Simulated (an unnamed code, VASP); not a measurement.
**TiTeSe: VASP beside the unnamed code**

Aim: how closely do two programs agree when they are given the same cell, functional and k mesh? The cell is taken from a series of runs on this material, whose earlier steps may have relaxed, scaled, displaced or heated it; both programs get it as it stands.

Main program and level: unnamed code; plane waves, with VASP 6.6.1 beside it; PBEsol.

### 1. Set-up

The cell holds 3 atoms: 1 Ti, 1 Se and 1 Te. Its edges and angles: a = 3.713 Å, b = 3.713 Å, c = 30.000 Å, α = 90.0°, β = 90.0°, γ = 120.0°. Vacuum lies along c.

Coordinates:

```cif
data_structure
_symmetry_space_group_name_H-M 'P 1'
_symmetry_Int_Tables_number 1
_cell_length_a 3.7128
_cell_length_b 3.7128
_cell_length_c 30.0000
_cell_angle_alpha 90.000
_cell_angle_beta 90.000
_cell_angle_gamma 120.000
_cell_volume 358.15
loop_
_atom_site_label
_atom_site_type_symbol
_atom_site_fract_x
_atom_site_fract_y
_atom_site_fract_z
_atom_site_occupancy
Ti1 Ti 0.00000 0.00000 0.33730 1
Se2 Se 0.33333 0.66667 0.38204 1
Te3 Te 0.66667 0.33333 0.27733 1
```

### 2. VASP: zone-centre phonons, PBEsol

Second derivatives magnify differences that forces hide, and they need a tight electronic threshold.

Lines of VASP's logs that name or quote its potential files are left out.

INCAR

```
SYSTEM = TiTeSe
PREC = Accurate
ENCUT = 500
EDIFF = 1E-08
NELM = 120
ISMEAR = 1
SIGMA = 0.2
LREAL = .FALSE.
ALGO = Normal
GGA = PS
NBANDS = 18
LASPH = .TRUE.
LORBIT = 11
LWAVE = .FALSE.
LCHARG = .FALSE.
ISIF = 2
IBRION = 8
GGA_COMPAT = .FALSE.
NELMDL = -8
KPAR = 2
```

POSCAR

```
TiTeSe
1.0
    3.7128292367      0.0000000000      0.0000000000
   -1.8564146183      3.2154044389      0.0000000000
    0.0000000000      0.0000000000     30.0000000000
Ti Se Te
1 1 1
Direct
    0.0000000000      0.0000000000      0.3373021155
    0.3333333333      0.6666666667      0.3820354841
    0.6666666667      0.3333333333      0.2773290670
```

KPOINTS

```
Automatic mesh
0
Gamma
15 15 1
0 0 0
```

Potentials, in the order of the species: Ti_sv, Se and Te (PBE family, release 64).

The run is started by

```sh
$ mpirun -np 2 vasp_std
```

Numbers of over 12 decimals in the logs are rounded to 6 here.

The log of the run:

```text
[banner, memory and clock lines left out]
running    2 mpi-ranks, on    1 nodes
 distrk:  each k-point on    1 cores,    2 groups
 distr:  one band on    1 cores,    1 groups

 POSCAR found type information on POSCAR TiSeTe
 POSCAR found :  3 types and       3 ions
|                                                                             |
|               ----> ADVICE to this user running VASP <----                  |
|                                                                             |
|     You enforced a specific xc type in the INCAR file but a different       |
|     [... a line on the potential file left out ...]
|     I HOPE YOU KNOW WHAT YOU ARE DOING!                                     |
|                                                                             |

 LDA part: xc-table for (Slater+PW92), standard interpolation
 POSCAR, INCAR and KPOINTS ok, starting setup
 FFT: planning ... GRIDC
 FFT: planning ... GRID_SOFT
 FFT: planning ... GRID
 WAVECAR not read
 entering main loop
       N       E                     dE             d eps       ncg     rms          rms(c)
DAV:   1     0.154380432018E+03    0.15438E+03   -0.10046E+04  1188   0.943E+02
DAV:   2     0.172219556092E+01   -0.15266E+03   -0.14985E+03  1284   0.223E+02
DAV:   3    -0.201630321619E+02   -0.21885E+02   -0.21787E+02  1762   0.773E+01
DAV:   4    -0.211731124578E+02   -0.10101E+01   -0.10065E+01  1346   0.167E+01
DAV:   5    -0.212633180008E+02   -0.90206E-01   -0.90176E-01  1516   0.400E+00
DAV:   6    -0.212640817380E+02   -0.76374E-03   -0.76370E-03  1368   0.470E-01
DAV:   7    -0.212641101187E+02   -0.28381E-04   -0.28380E-04  1544   0.753E-02
DAV:   8    -0.212641103137E+02   -0.19502E-06   -0.19524E-06  1352   0.737E-03    0.124E+01
DAV:   9    -0.203865176393E+02    0.87759E+00   -0.39184E+01  1268   0.427E+01    0.138E+01
DAV:  10    -0.189416403142E+02    0.14449E+01   -0.37882E+01  1346   0.376E+01    0.621E+00
DAV:  11    -0.184129025654E+02    0.52874E+00   -0.18558E+00  1132   0.987E+00    0.225E+00
DAV:  12    -0.183955955739E+02    0.17307E-01   -0.93103E-01  1428   0.609E+00    0.186E+00
DAV:  13    -0.183648498287E+02    0.30746E-01   -0.37897E-01  1234   0.449E+00    0.658E-01
DAV:  14    -0.183620094239E+02    0.28404E-02   -0.55303E-02  1138   0.181E+00    0.362E-01
[...]
DAV:  26    -0.183610770723E+02   -0.60456E-05   -0.14158E-07  1086   0.127E-03    0.686E-04
DAV:  27    -0.183610800213E+02   -0.29490E-05   -0.10017E-07  1072   0.162E-03    0.698E-04
DAV:  28    -0.183610814759E+02   -0.14547E-05   -0.33278E-08  1096   0.104E-03    0.195E-04
DAV:  29    -0.183610819881E+02   -0.51219E-06   -0.87629E-09  1000   0.418E-04    0.115E-04
DAV:  30    -0.183610821647E+02   -0.17661E-06   -0.13852E-09   896   0.214E-04    0.101E-04
DAV:  31    -0.183610821955E+02   -0.30764E-07    0.49784E-10   744   0.947E-05    0.764E-05
DAV:  32    -0.183610822147E+02   -0.19184E-07    0.36940E-10   662   0.110E-04    0.129E-05
DAV:  33    -0.183610822168E+02   -0.21600E-08    0.67746E-10   612   0.377E-05
   1 F= -.18361082E+02 E0= -.18361902E+02  d E =0.245833E-02
 Linear response reoptimize wavefunctions to high precision
DAV:   1    -0.183610822186E+02   -0.17421E-08    0.70721E-10   738   0.171E-05
DAV:   2    -0.183610822185E+02    0.49113E-10    0.71600E-10   596   0.682E-06
 Linear response DOF=           6
 Linear response progress:
  Degree of freedom:   1/  6
       N       E                     dE             d eps       ncg     rms          rms(c)
RMM:   1    -0.722773852267E+00   -0.72277E+00    0.13378E+01  4070   0.136E+02
RMM:   2    -0.685478156676E+00    0.37296E-01   -0.45061E-01  7136   0.528E+00    0.216E-01
RMM:   3    -0.682516988881E+00    0.29612E-02   -0.24905E-02  8109   0.113E+00    0.110E-01
RMM:   4    -0.682666841312E+00   -0.14985E-03   -0.15370E-02  9816   0.517E-01    0.347E-02
[...]
RMM:  19    -0.684577849057E+00   -0.99672E-07   -0.10048E-07 10688   0.123E-04    0.199E-05
RMM:  20    -0.684577780576E+00    0.68481E-07   -0.90260E-08 10625   0.103E-04    0.177E-05
RMM:  21    -0.684577764026E+00    0.16551E-07   -0.68878E-08 10027   0.902E-05    0.173E-05
 first order change of Fermi-energy  -0.82156E-03
 force on displaced ion       1 direction 1 :  -3.870   0.000   0.001
 Linear response progress:
  Degree of freedom:   2/  6
       N       E                     dE             d eps       ncg     rms          rms(c)
RMM:   1    -0.792966049569E+00   -0.79297E+00    0.19972E+01   972   0.141E+02
RMM:   2    -0.749083625877E+00    0.43882E-01   -0.38149E-01  1622   0.484E+00    0.242E-01
RMM:   3    -0.746904343233E+00    0.21793E-02   -0.29078E-02  1800   0.112E+00    0.161E-01
RMM:   4    -0.748001626424E+00   -0.10973E-02   -0.17859E-02  1942   0.597E-01    0.132E-01
RMM:   5    -0.747934120998E+00    0.67505E-04   -0.14675E-03  1979   0.274E-01    0.414E-02
RMM:   6    -0.748482445066E+00   -0.54832E-03   -0.53844E-04  2309   0.124E-01    0.164E-02
RMM:   7    -0.748809516324E+00   -0.32707E-03   -0.89319E-05  2321   0.459E-02    0.431E-03
RMM:   8    -0.748894157044E+00   -0.84641E-04   -0.21554E-05  2439   0.207E-02    0.234E-03
RMM:   9    -0.748907812894E+00   -0.13656E-04   -0.56329E-06  2523   0.956E-03    0.952E-04
[...]
RMM:   6    -0.794253260000E-01   -0.52244E-05   -0.19244E-05 10223   0.162E-02    0.291E-03
RMM:   7    -0.794304498163E-01   -0.51238E-05   -0.41141E-06  9841   0.850E-03    0.268E-03
RMM:   8    -0.794355289197E-01   -0.50791E-05   -0.26077E-06  9664   0.492E-03    0.984E-04
RMM:   9    -0.794367600938E-01   -0.12312E-05    0.23675E-07 10807   0.257E-03    0.317E-04
RMM:  10    -0.794373384396E-01   -0.57835E-06   -0.49129E-08 10836   0.123E-03    0.141E-04
RMM:  11    -0.794375515589E-01   -0.21312E-06   -0.42845E-08 10918   0.651E-04    0.394E-05
RMM:  12    -0.794374811694E-01    0.70389E-07    0.17168E-08 10878   0.354E-04    0.180E-05
RMM:  13    -0.794374550119E-01    0.26157E-07   -0.72463E-08 10916   0.198E-04    0.104E-05
RMM:  14    -0.794374518670E-01    0.31449E-08   -0.50989E-08 10970   0.113E-04    0.101E-05
 first order change of Fermi-energy   0.32730E-03
 force on displaced ion       2 direction 1 :  -4.354   0.000   0.002
 Linear response progress:
  Degree of freedom:   4/  6
       N       E                     dE             d eps       ncg     rms          rms(c)
RMM:   1    -0.122055763502E+00   -0.12206E+00    0.25455E-02  2353   0.150E+00
RMM:   2    -0.117538370884E+00    0.45174E-02   -0.43569E-03  2000   0.340E-01    0.138E-01
RMM:   3    -0.117848617602E+00   -0.31025E-03   -0.14747E-03  1816   0.286E-01    0.170E-01
RMM:   4    -0.117508962199E+00    0.33966E-03   -0.48662E-04  1833   0.192E-01    0.569E-02
RMM:   5    -0.117636680277E+00   -0.12772E-03   -0.23362E-04  2193   0.761E-02    0.168E-02
RMM:   6    -0.117648117418E+00   -0.11437E-04   -0.52621E-05  2365   0.357E-02    0.127E-02
RMM:   7    -0.117624450561E+00    0.23667E-04   -0.10871E-05  2081   0.194E-02    0.248E-03
RMM:   8    -0.117624595119E+00   -0.14456E-06   -0.32533E-06  2409   0.835E-03    0.149E-03
RMM:   9    -0.117624454188E+00    0.14093E-06    0.12854E-06  2412   0.375E-03    0.110E-03
RMM:  10    -0.117624400122E+00    0.54066E-07    0.13337E-06  2220   0.257E-03    0.521E-04
RMM:  11    -0.117624409670E+00   -0.95477E-08    0.21564E-06  2427   0.131E-03    0.178E-04
RMM:  12    -0.117623842752E+00    0.56692E-06    0.41841E-07  2261   0.729E-04    0.906E-05
RMM:  13    -0.117623625423E+00    0.21733E-06    0.31536E-07  2374   0.403E-04    0.628E-05
RMM:  14    -0.117623578601E+00    0.46822E-07    0.14677E-07  2420   0.224E-04    0.585E-05
RMM:  15    -0.117623488872E+00    0.89729E-07    0.20841E-07  2300   0.155E-04    0.176E-05
RMM:  16    -0.117623531946E+00   -0.43075E-07    0.10614E-07  2350   0.962E-05    0.238E-05
RMM:  17    -0.117623534558E+00   -0.26121E-08    0.10461E-07  2453   0.521E-05    0.124E-05
RMM:  18    -0.117623544124E+00   -0.95655E-08    0.50733E-08  2447   0.311E-05    0.413E-06
 first order change of Fermi-energy  -0.10125E+01
 force on displaced ion       2 direction 3 :  -0.000   0.000  -6.817
 Linear response progress:
  Degree of freedom:   5/  6
       N       E                     dE             d eps       ncg     rms          rms(c)
RMM:   1    -0.420895537698E-01   -0.42090E-01    0.21001E-03  9763   0.941E-01
RMM:   2    -0.403456449403E-01    0.17439E-02   -0.39217E-03  8342   0.306E-01    0.692E-02
RMM:   3    -0.405110040949E-01   -0.16536E-03   -0.74153E-04  9382   0.110E-01    0.413E-02
RMM:   4    -0.405674860884E-01   -0.56482E-04   -0.13192E-04 10138   0.433E-02    0.293E-02
RMM:   5    -0.406678026208E-01   -0.10032E-03   -0.32316E-05  8903   0.290E-02    0.335E-03
RMM:   6    -0.406636398610E-01    0.41628E-05   -0.10641E-05  9770   0.128E-02    0.263E-03
RMM:   7    -0.406617533291E-01    0.18865E-05   -0.20984E-06  9619   0.686E-03    0.197E-03
RMM:   8    -0.406598037345E-01    0.19496E-05    0.27043E-07  9679   0.365E-03    0.493E-04
RMM:   9    -0.406595552188E-01    0.24852E-06   -0.15499E-06 10798   0.175E-03    0.184E-04
RMM:  10    -0.406595313092E-01    0.23910E-07    0.12635E-06 10941   0.777E-04    0.971E-05
RMM:  11    -0.406595963753E-01   -0.65066E-07   -0.25214E-07 10836   0.413E-04    0.327E-05
RMM:  12    -0.406595818010E-01    0.14574E-07    0.49568E-07 10883   0.225E-04    0.122E-05
RMM:  13    -0.406596008836E-01   -0.19083E-07   -0.11909E-07 10957   0.125E-04    0.662E-06
RMM:  14    -0.406596026993E-01   -0.18157E-08    0.14308E-07 10921   0.686E-05    0.207E-06
RMM:  15    -0.406596040856E-01   -0.13863E-08   -0.40637E-08 10935   0.379E-05    0.227E-06
 first order change of Fermi-energy   0.38750E-03
 force on displaced ion       3 direction 1 :  -2.443   0.000  -0.001
 Linear response progress:
  Degree of freedom:   6/  6
       N       E                     dE             d eps       ncg     rms          rms(c)
RMM:   1    -0.835824253332E-01   -0.83582E-01    0.23847E-02  2280   0.113E+00
RMM:   2    -0.813899060779E-01    0.21925E-02   -0.48576E-03  2031   0.333E-01    0.103E-01
RMM:   3    -0.815113489073E-01   -0.12144E-03   -0.77123E-04  1936   0.164E-01    0.859E-02
RMM:   4    -0.815199747649E-01   -0.86259E-05   -0.32291E-04  2029   0.128E-01    0.581E-02
RMM:   5    -0.815151577232E-01    0.48170E-05   -0.94801E-05  2039   0.629E-02    0.428E-02
RMM:   6    -0.815609679667E-01   -0.45810E-04   -0.42994E-05  2019   0.475E-02    0.122E-02
RMM:   7    -0.815592177007E-01    0.17503E-05   -0.17018E-05  2299   0.231E-02    0.652E-03
RMM:   8    -0.815597065865E-01   -0.48889E-06   -0.47680E-06  2416   0.115E-02    0.434E-03
RMM:   9    -0.815598353929E-01   -0.12881E-06   -0.60234E-06  2415   0.483E-03    0.256E-03
RMM:  10    -0.815594950840E-01    0.34031E-06   -0.17026E-06  2442   0.247E-03    0.382E-03
RMM:  11    -0.815609935234E-01   -0.14984E-05   -0.17391E-06  2151   0.251E-03    0.980E-04
RMM:  12    -0.815620256451E-01   -0.10321E-05   -0.15368E-06  2178   0.131E-03    0.387E-04
RMM:  13    -0.815630172691E-01   -0.99162E-06   -0.52207E-07  2235   0.745E-04    0.602E-04
RMM:  14    -0.815632235067E-01   -0.20624E-06   -0.30317E-07  2355   0.365E-04    0.212E-04
RMM:  15    -0.815634475411E-01   -0.22403E-06   -0.11169E-07  2190   0.242E-04    0.100E-04
RMM:  16    -0.815636359436E-01   -0.18840E-06   -0.24803E-07  2237   0.191E-04    0.419E-05
RMM:  17    -0.815636730285E-01   -0.37085E-07   -0.13694E-07  2327   0.922E-05    0.129E-05
RMM:  18    -0.815637040024E-01   -0.30974E-07   -0.13887E-07  2397   0.473E-05    0.127E-05
RMM:  19    -0.815637078369E-01   -0.38345E-08   -0.50224E-08  2379   0.292E-05    0.817E-06
 first order change of Fermi-energy  -0.62669E+00
 force on displaced ion       3 direction 3 :   0.000   0.000  -7.746
 Linear response finished
```

From OUTCAR (step 2):

```text
ion  position               nearest neighbor table
   1  0.000  0.000  0.337-   2 2.53   2 2.53   2 2.53   3 2.80   3 2.80   3 2.80
   2  0.333  0.667  0.382-   1 2.53   1 2.53   1 2.53
   3  0.667  0.333  0.277-   1 2.80   1 2.80   1 2.80

  LATTYP: Found a hexagonal cell.
 ALAT       =     3.7128292367
 C/A-ratio  =     8.0800915117

 Subroutine GETGRP returns: Found  6 space group operations
 (whereof  6 operations were pure point group operations)

The static configuration has the point symmetry C_3v.

 Found     27 irreducible k-points:

   k-points           NKPTS =     27   k-points in BZ     NKDIM =     27   number of bands    NBANDS=     18

   dimension x,y,z NGX =    28 NGY =   28 NGZ =  224
   dimension x,y,z NGXF=    56 NGYF=   56 NGZF=  448

   ENCUT  =  500.0 eV  36.75 Ry    6.06 a.u.   6.77  6.77 54.70*2*pi/ulx,y,z

   NELECT =      24.0000    total number of electrons

 k-points in reciprocal lattice and weights: Automatic mesh
   0.00000000  0.00000000  0.00000000       0.004
   0.06666667  0.00000000  0.00000000       0.027
   0.13333333 -0.00000000  0.00000000       0.027
   0.20000000  0.00000000  0.00000000       0.027
   0.26666667 -0.00000000  0.00000000       0.027
   0.33333333 -0.00000000  0.00000000       0.027
   0.40000000 -0.00000000  0.00000000       0.027
   0.46666667  0.00000000  0.00000000       0.027
   0.06666667  0.06666667  0.00000000       0.027
[...]
0.33333333  0.26666667  0.00000000       0.053
   0.33333333  0.33333333  0.00000000       0.009

 average (electrostatic) potential at core
       1 -84.3305       2 -60.8266       3 -96.6102

  Total       -1.6682742     -1.6682742      0.0569926     -0.0000000      0.0000000     -0.0000000
  in kB       -7.4630471     -7.4630471      0.2549570     -0.0000000      0.0000000     -0.0000000
  external PRESSURE =      -4.8903791 kB  Pullay stress =       0.0000000 kB

  energy-cutoff  :      500.00
  volume of cell :      358.15
      direct lattice vectors                 reciprocal lattice vectors
     3.712829237  0.000000000  0.000000000     0.269336384  0.155501434  0.000000000
    -1.856414618  3.215404439  0.000000000     0.000000000  0.311002867  0.000000000
     0.000000000  0.000000000 30.000000000     0.000000000  0.000000000  0.033333333

 POSITION                                       TOTAL-FORCE (eV/Angst)
 -----------------------------------------------------------------------------------
      0.00000      0.00000     10.11906        -0.000000     -0.000000      0.001856
     -0.00000      2.14360     11.46106         0.000000     -0.000000      0.021092
      1.85641      1.07180      8.31987        -0.000000      0.000000     -0.022949
 -----------------------------------------------------------------------------------
    total drift:                               -0.000000     -0.000000      0.000257

 Eigenvectors and eigenvalues of the dynamical matrix
 ----------------------------------------------------

   1 f  =    8.696350 THz    54.640781 2PiTHz  290.079024 cm-1    35.965199 meV
             X         Y         Z           dx          dy          dz
      0.000000  0.000000 10.119063     0.000000    0.000000   -0.896556
     -0.000000  2.143603 11.461065    -0.000000    0.000000    0.344057
      1.856415  1.071801  8.319872     0.000000    0.000000    0.278948

   2 f  =    5.340258 THz    33.553830 2PiTHz  178.131829 cm-1    22.085522 meV
             X         Y         Z           dx          dy          dz
      0.000000  0.000000 10.119063    -0.538793   -0.586105   -0.000000
     -0.000000  2.143603 11.461065     0.409471    0.445427   -0.000000
      1.856415  1.071801  8.319872     0.007170    0.007799    0.000000

   3 f  =    5.340258 THz    33.553830 2PiTHz  178.131829 cm-1    22.085522 meV
             X         Y         Z           dx          dy          dz
      0.000000  0.000000 10.119063    -0.586105    0.538793    0.000000
     -0.000000  2.143603 11.461065     0.445427   -0.409471    0.000000
      1.856415  1.071801  8.319872     0.007799   -0.007170    0.000000

   4 f  =    4.611329 THz    28.973834 2PiTHz  153.817376 cm-1    19.070916 meV
             X         Y         Z           dx          dy          dz
      0.000000  0.000000 10.119063     0.000000    0.000000    0.088175
     -0.000000  2.143603 11.461065    -0.000000   -0.000000    0.755812
      1.856415  1.071801  8.319872    -0.000000    0.000000   -0.648824

   5 f  =    3.065073 THz    19.258421 2PiTHz  102.239829 cm-1    12.676117 meV
             X         Y         Z           dx          dy          dz
      0.000000  0.000000 10.119063    -0.286147   -0.311266   -0.000000
     -0.000000  2.143603 11.461065    -0.384880   -0.418667   -0.000000
      1.856415  1.071801  8.319872     0.477509    0.519427    0.000000

   6 f  =    3.065073 THz    19.258421 2PiTHz  102.239829 cm-1    12.676117 meV
             X         Y         Z           dx          dy          dz
      0.000000  0.000000 10.119063    -0.311266    0.286147    0.000000
     -0.000000  2.143603 11.461065    -0.418667    0.384880    0.000000
      1.856415  1.071801  8.319872     0.519427   -0.477509    0.000000

   7 f/i=    0.002596 THz     0.016312 2PiTHz    0.086600 cm-1     0.010737 meV
             X         Y         Z           dx          dy          dz
      0.000000  0.000000 10.119063    -0.000000    0.000000   -0.434064
     -0.000000  2.143603 11.461065     0.000000    0.000000   -0.557111
      1.856415  1.071801  8.319872     0.000000   -0.000000   -0.707966

   8 f/i=    0.004624 THz     0.029051 2PiTHz    0.154227 cm-1     0.019122 meV
             X         Y         Z           dx          dy          dz
      0.000000  0.000000 10.119063    -0.119050   -0.416226    0.000000
     -0.000000  2.143603 11.461065    -0.153238   -0.535753    0.000000
      1.856415  1.071801  8.319872    -0.194853   -0.681250    0.000000

   9 f/i=    0.004624 THz     0.029051 2PiTHz    0.154227 cm-1     0.019122 meV
             X         Y         Z           dx          dy          dz
      0.000000  0.000000 10.119063     0.416226   -0.119050    0.000000
     -0.000000  2.143603 11.461065     0.535753   -0.153238    0.000000
      1.856415  1.071801  8.319872     0.681250   -0.194853    0.000000

 ELASTIC MODULI CONTR FROM IONIC RELAXATION (kBar)
 Direction    XX          YY          ZZ          XY          YZ          ZX
 --------------------------------------------------------------------------------
 XX         -78.7482    -52.6465   -106.7703     -0.0000     34.8687      0.0000
 YY         -52.6465    -78.7482   -106.7703     -0.0000    -34.8687     -0.0000
 ZZ        -106.7703   -106.7703   -194.7434     -0.0000     -0.0000      0.0000
 XY          -0.0000     -0.0000     -0.0000    -13.0509     -0.0000     31.5476
 YZ          34.8687    -34.8687     -0.0000     -0.0000   -108.3626     -0.0000
 ZX           0.0000     -0.0000      0.0000     31.5476     -0.0000    -82.0931
 --------------------------------------------------------------------------------
```

This run has no spin polarisation, so a moment on Ti, if there is one, isn't seen.

(Part 1 of 2 ends here.)

[Lines on the potential files, build, host, timing and source positions are cut from VASP's logs without a mark.]

[Logs are printed without paths, hosts, clocks, repeated set-up lines and the standing remarks that a program may print on its own settings, such as how far it seeks lower states.]

[Hosts, paths, dates, database ids (printed as entryN), source tags and the programs' standing remarks are cut or masked in the printed files.]

[VASP runs that did not converge can be left out without a line of their own.]
